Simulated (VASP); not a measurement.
Method: PBEsol GGA, VASP's PBE PAW potentials (set 64) (plane waves; VASP 6.6.1).

VASP ran on this input.

**KPOINTS**
```
Regular mesh
0
G
  8 8 8
0 0 0
```

### POSCAR
```
PbS
1.0
  0.0000000000   2.8795875912   2.8795875912
  2.8795875912   0.0000000000   2.8795875912
  2.8795875912   2.8795875912   0.0000000000
Pb S
1 1
Cartesian
  0.0000000000   0.0000000000   0.0000000000
  2.8795875912   2.8795875912   2.8795875912
```

### INCAR
```
NSW  =  40   ! most ionic steps
EDIFFG  =  -0.02
ISIF  =  3
LREAL  =  .False.   ! projection in real space or not
LMAXMIX  =  4
EDIFF  =  1E-6
GGA  =  PS
PREC  =  Accurate
ALGO  =  Normal
LASPH  =  .True.   ! aspherical one-centre terms
LWAVE  =  .False.
SIGMA  =  0.05   ! width (eV)
PSTRESS  =  50   ! kbar
SYSTEM  =  PbS
NELM  =  100   ! most electronic steps
ENCUT  =  500   ! plane-wave cut-off (eV)
LCHARG  =  .False.
IBRION  =  2
ISMEAR  =  0   ! Gaussian
```

POTCAR, in this order: Pb_d S (PBE.64 set). Program: vasp_std.

The run wrote:

OSZICAR:
```
       N       E                     dE             d eps       ncg     rms          rms(c)
DAV:   1     0.153198237645E+03    0.15320E+03   -0.96473E+03   812   0.149E+03
DAV:   2     0.214816697552E+01   -0.15105E+03   -0.14758E+03   890   0.356E+02
DAV:   3    -0.945980253111E+01   -0.11608E+02   -0.11439E+02  1034   0.102E+02
DAV:   4    -0.973761190837E+01   -0.27781E+00   -0.27751E+00   904   0.181E+01
DAV:   5    -0.974965089243E+01   -0.12039E-01   -0.12039E-01  1202   0.372E+00    0.527E+00
DAV:   6    -0.940723754924E+01    0.34241E+00   -0.10084E+00  1244   0.918E+00    0.368E+00
DAV:   7    -0.940299504327E+01    0.42425E-02   -0.11078E-01   942   0.208E+00    0.182E+00
DAV:   8    -0.940260321902E+01    0.39182E-03   -0.93703E-03   944   0.126E+00    0.101E-01
DAV:   9    -0.940249071426E+01    0.11250E-03   -0.12408E-03  1288   0.363E-01    0.866E-02
DAV:  10    -0.940254104217E+01   -0.50328E-04   -0.14264E-04   890   0.104E-01    0.313E-02
DAV:  11    -0.940253854064E+01    0.25015E-05   -0.35308E-05  1216   0.781E-02    0.122E-02
DAV:  12    -0.940253879357E+01   -0.25293E-06   -0.21714E-06   884   0.153E-02
   1 F= -.79122162E+01 E0= -.79121565E+01  d E =-.791222E+01
```

File OUTCAR:
```
------------------------ aborting loop because EDIFF is reached ----------------------------------------
  FORCE on cell =-STRESS in cart. coord.  units (eV):
  Direction    XX          YY          ZZ          XY          YZ          ZX
  --------------------------------------------------------------------------------------
  Total        1.4683175      1.4683175      1.4683175      0.0000000     -0.0000000     -0.0000000
  in kB       49.2617339     49.2617339     49.2617339      0.0000000     -0.0000000     -0.0000000
  external PRESSURE =      -0.7382661 kB  Pullay stress =      50.0000000 kB
  volume of cell :       47.76
      direct lattice vectors                 reciprocal lattice vectors
     0.000000000  2.879587591  2.879587591    -0.173635975  0.173635975  0.173635975
     2.879587591  0.000000000  2.879587591     0.173635975 -0.173635975  0.173635975
     2.879587591  2.879587591  0.000000000     0.173635975  0.173635975 -0.173635975
  FREE ENERGIE OF THE ION-ELECTRON SYSTEM (eV)
  ---------------------------------------------------
  free  energy   TOTEN  =        -9.4025387936 eV

  energy  without entropy=       -9.4024195606  energy(sigma->0) =       -9.40247918
  enthalpy is  TOTEN    =        -7.9122161575 eV   P V=        1.4903226361

 reached required accuracy - stopping structural energy minimisation
```
(Selected blocks of OUTCAR.)

The compound is PbS in the rock salt structure. It was relaxed first under an external pressure of 5 GPa.
